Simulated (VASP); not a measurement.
All values below come from PBE GGA, VASP's PBE PAW potentials (set 64) (plane waves; VASP).

VASP input:

**INCAR**
```
SYSTEM = CuAu
PREC = Accurate
ENCUT = 300
EDIFF = 1E-6
NELM = 100
ALGO = Normal
LREAL = .FALSE.
LASPH = .TRUE.
ISMEAR = 0
SIGMA = 0.136
GGA = PE
LMAXMIX = 6
LWAVE = .FALSE.
LCHARG = .FALSE.
ISIF = 2
```

File KPOINTS:
```
Regular mesh
0
gamma
  5 5 4
0 0 0
```

### POSCAR
```
CuAu
1.0
  2.7802880000   0.0000000000   0.0000000000
  0.0000000000   2.7802880000   0.0000000000
  0.0000000000   0.0000000000   3.4931440000
Cu Au
1 1
Cart
  1.3901440000   1.3901440000   1.7465720000
  0.0000000000   0.0000000000   0.0000000000
```

POTCAR, in this order: Cu Au (PBE.64 set). Program: vasp_std.

The resulting files:

File OSZICAR:
```
       N       E                     dE             d eps       ncg     rms          rms(c)
DAV:   1     0.904767115243E+02    0.90477E+02   -0.79345E+03   595   0.134E+03
DAV:   2    -0.594621649296E+01   -0.96423E+02   -0.91720E+02   582   0.259E+02
DAV:   3    -0.795072251943E+01   -0.20045E+01   -0.19960E+01   659   0.463E+01
DAV:   4    -0.797291912258E+01   -0.22197E-01   -0.22194E-01   639   0.409E+00
DAV:   5    -0.797357247597E+01   -0.65335E-03   -0.65335E-03   776   0.745E-01    0.132E+01
DAV:   6    -0.734046417421E+01    0.63311E+00   -0.68634E+00   571   0.738E+01    0.565E+00
DAV:   7    -0.709098885846E+01    0.24948E+00   -0.29040E+00   639   0.765E+01    0.628E+00
DAV:   8    -0.701237399728E+01    0.78615E-01   -0.29774E-01   729   0.155E+01    0.279E+00
DAV:   9    -0.700471256761E+01    0.76614E-02   -0.26783E-02   802   0.422E+00    0.164E-01
DAV:  10    -0.700454394614E+01    0.16862E-03   -0.24161E-03   787   0.711E-01    0.769E-02
DAV:  11    -0.700454666399E+01   -0.27179E-05   -0.49325E-05   654   0.818E-02    0.379E-02
DAV:  12    -0.700454231371E+01    0.43503E-05   -0.82186E-07   473   0.290E-02    0.210E-03
DAV:  13    -0.700454207179E+01    0.24192E-06   -0.44661E-07   375   0.183E-02
   1 F= -.70045421E+01 E0= -.70008320E+01  d E =-.742014E-02
```

OUTCAR:
```
------------------------ aborting loop because EDIFF is reached ----------------------------------------
  FORCE on cell =-STRESS in cart. coord.  units (eV):
  Direction    XX          YY          ZZ          XY          YZ          ZX
  --------------------------------------------------------------------------------------
  Total        2.7902428      2.7902428      3.2278560      0.0000000      0.0000000     -0.0000000
  in kB      165.5604204    165.5604204    191.5264144      0.0000000      0.0000000     -0.0000000
  external PRESSURE =     174.2157517 kB  Pullay stress =       0.0000000 kB
  volume of cell :       27.00
      direct lattice vectors                 reciprocal lattice vectors
     2.780288000  0.000000000  0.000000000     0.359674969  0.000000000  0.000000000
     0.000000000  2.780288000  0.000000000     0.000000000  0.359674969  0.000000000
     0.000000000  0.000000000  3.493144000     0.000000000  0.000000000  0.286275058
 POSITION                                       TOTAL-FORCE (eV/Angst)
 -----------------------------------------------------------------------------------
      1.39014      1.39014      1.74657         0.000000      0.000000      0.000000
      0.00000      0.00000      0.00000         0.000000      0.000000      0.000000
 -----------------------------------------------------------------------------------
    total drift:                                0.000000      0.000000      0.000000
  FREE ENERGIE OF THE ION-ELECTRON SYSTEM (eV)
  ---------------------------------------------------
  free  energy   TOTEN  =        -7.0045420718 eV

  energy  without entropy=       -6.9971219301  energy(sigma->0) =       -7.00083200
```
(Selected blocks of OUTCAR.)

**OUTCAR**
```
 val. band max:       10.3208587285   @ k =   0.4000   0.2000   0.5000

 cond. band min:      10.5056132147   @ k =   0.4000   0.4000   0.2500


 Fermi energy:        10.3407169966

 k-point     1 :       0.0000    0.0000    0.0000
  band No.  band energies     occupation
      1      -0.5912      2.00000
      2       2.7758      2.00000
      3       2.8936      2.00000
      4       5.4757      2.00000
      5       5.4757      2.00000
      6       6.5597      2.00000
      7       6.8965      2.00000
      8       7.6654      2.00000
      9       8.1100      2.00000
     10       8.3697      2.00000
     11       8.3697      2.00000
     12      12.5681      0.00000
     13      19.4696      0.00000
     14      19.6750      0.00000
     15      19.6750      0.00000

 k-point     2 :       0.2000    0.0000    0.0000
  band No.  band energies     occupation
      1       0.3217      2.00000
      2       3.1282      2.00000
      3       3.5285      2.00000
      4       4.9948      2.00000
      5       5.7115      2.00000
      6       6.2034      2.00000
      7       6.9708      2.00000
      8       7.4148      2.00000
      9       7.6462      2.00000
     10       7.7059      2.00000
     11       8.1395      2.00000
     12      14.7769      0.00000
     13      15.4251      0.00000
     14      19.7762      0.00000
     15      21.2915      0.00000

 k-point     3 :       0.4000    0.0000    0.0000
  band No.  band energies     occupation
      1       2.2187      2.00000
      2       3.8329      2.00000
      3       4.2015      2.00000
      4       4.7460      2.00000
      5       5.5919      2.00000
      6       6.2563      2.00000
      7       6.6891      2.00000
      8       6.6996      2.00000
      9       7.2666      2.00000
     10       7.6055      2.00000
     11       8.2760      2.00000
     12      10.8413      0.00000
     13      18.7882      0.00000
     14      19.9849      0.00000
     15      23.2036      0.00000
...
```

At this cut-off the stress carries a Pulay error, which pulls relaxed volumes low.  Unless said otherwise, spin-orbit coupling is left out, though it shifts the bands of the heavy elements here.

The structure comes from a computed database's CuAu entry; how it stands against other phases isn't given here. The cell was not relaxed at this level and is strongly compressed, hence the large positive pressure. The k-mesh is coarse (spacing up to 0.45 per Å, 2π included), so the numbers may not be converged in it. CuAu is a metal: the apparent gap between the printed band edges only reflects the few k-points sampled. The run is one of a series of settings (KPOINTS 5×5×4 Γ-centred mesh against the base run), some of them coarse on purpose.
